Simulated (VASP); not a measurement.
SrZrO3 (strained cubic perovskite): one PBE single-point calculation in two programs

```xyz
5
Lattice="4.0232 0.0000 0.0000 0.0000 4.0232 0.0000 0.0000 0.0000 4.2099" Properties=species:S:1:pos:R:3 pbc="T T T"
Sr    0.0000    0.0000    0.0000
Zr    2.0116    2.0116    2.1049
O     2.0116    2.0116    0.0000
O     2.0116    0.0000    2.1049
O     0.0000    2.0116    2.1049
```

Each program uses its own PAW datasets. VASP's cell holds 40 valence electrons and the unnamed code's 40. The unnamed code's stress includes a Pulay correction; VASP's doesn't.

Cutoffs: 520 eV in VASP, 420 eV in the unnamed code. k meshes: 6×6×6 and 6×6×6.

```
                               VASP   unnamed
gap between bands v and c   3.33 eV   3.35 eV
         least direct gap   3.54 eV   3.56 eV
                 pressure  12.2 GPa  11.8 GPa
```

Band v is the last that the valence electrons fill when counted band by band, and c is the next. Levels in eV from the top of v, the unnamed code:

| point | v−1 | v | c | c+1 |
| --- | --- | --- | --- | --- |
| Γ | -0.21 | -0.21 | 3.35 | 3.35 |
| X | -0.52 | -0.33 | 3.87 | 6.31 |
| M | -0.83 | -0.05 | 6.27 | 6.27 |
| R | -0.10 | 0.00 | 6.13 | 6.13 |

VASP:

```csv
point,v−1,v,c,c+1
Γ,-0.21,-0.21,3.33,3.33
X,-0.52,-0.34,3.86,6.31
M,-0.84,-0.06,6.26,6.26
R,-0.10,0.00,6.10,6.10
```

Cost: the PBE single point behind this (5 atoms in its input) needed 60 s on one MPI rank of Intel Xeon Platinum 8488C. The command was `mpirun -np 1 vasp_std`. The host was shared, so the time is rough.
